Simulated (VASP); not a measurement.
VASP runs on NiAl (CsCl type) share one base input (PBE GGA, plane waves, VASP's PBE PAW potentials (set 64)) and change the settings named in each case.

### KPOINTS
```
Automatic mesh
0
Gamma
 11 11 11
```

### INCAR
```
ALGO  =  Normal
EDIFF  =  1E-6
ENCUT  =  400
GGA  =  PE
ISIF  =  2
ISMEAR  =  1
LASPH  =  T
LCHARG  =  F
LMAXMIX  =  4
LREAL  =  F
LWAVE  =  F
NELM  =  100
PREC  =  Accurate
SIGMA  =  0.1
SYSTEM  =  NiAl
```

POSCAR:
```
NiAl
1
    2.8630900000     0.0000000000     0.0000000000
    0.0000000000     2.9671610000     0.0000000000
    0.0000000000     0.0000000000     2.9642270000
Al Ni
1 1
Direct
  0.5000000000   0.5000000000   0.5000000000
  0.0091040000   0.0000000000   0.0000000000
```

POTCAR, in this order: Al Ni (PBE.64 set). Program: vasp_std.

```json
[
 {"change": "base run", "E(σ→0) (eV/atom)": "-5.2570", "pressure (GPa)": "-5.70", "−TS (eV)": "-0.0004"},
 {"change": "SIGMA = 0.01", "E(σ→0) (eV/atom)": "-5.2567", "pressure (GPa)": "-5.66", "−TS (eV)": "-0.0001"},
 {"change": "ISMEAR = -1, SIGMA = 0.5", "E(σ→0) (eV/atom)": "___", "pressure (GPa)": "___", "−TS (eV)": "___"},
 {"change": "ISMEAR = 2, SIGMA = 0.05", "E(σ→0) (eV/atom)": "-5.2568", "pressure (GPa)": "-5.70", "−TS (eV)": "-0.0003"},
 {"change": "ISMEAR = 0", "E(σ→0) (eV/atom)": "-5.2571", "pressure (GPa)": "-5.65", "−TS (eV)": "-0.0049"},
 {"change": "ISMEAR = -1, SIGMA = 0.3", "E(σ→0) (eV/atom)": "___", "pressure (GPa)": "___", "−TS (eV)": "___"},
 {"change": "ISMEAR = 0, SIGMA = 0.05", "E(σ→0) (eV/atom)": "-5.2569", "pressure (GPa)": "-5.70", "−TS (eV)": "-0.0015"},
 {"change": "ISMEAR = -5, SIGMA removed", "E(σ→0) (eV/atom)": "-5.2585", "pressure (GPa)": "-5.94", "−TS (eV)": "0.0000"},
 {"change": "ISMEAR = -4, SIGMA removed", "E(σ→0) (eV/atom)": "-5.2313", "pressure (GPa)": "-5.57", "−TS (eV)": "0.0000"}
]
```

Task: Complete the blanks.

Result: 
- ISMEAR = -1, SIGMA = 0.5, E(σ→0) (eV/atom): -5.2473
- ISMEAR = -1, SIGMA = 0.5, pressure (GPa): -2.94
- ISMEAR = -1, SIGMA = 0.5, −TS (eV): -0.7993
- ISMEAR = -1, SIGMA = 0.3, E(σ→0) (eV/atom): -5.2577
- ISMEAR = -1, SIGMA = 0.3, pressure (GPa): -5.03
- ISMEAR = -1, SIGMA = 0.3, −TS (eV): -0.2659

Left out are runs that ran out of time, are held back, or changed the cell or the kind of run, fixed moments of cells without a moment, rows past the twelfth, gaps on odd meshes, pressures of charged cells and columns that move by less than the noise.

The compound is NiAl in the CsCl type structure. The cell was not relaxed at this level, it is distorted from the ideal structure. The run is not spin-polarised, so no magnetic state was tried. The electron count is odd and the run is not spin-polarised, which forces a metal.
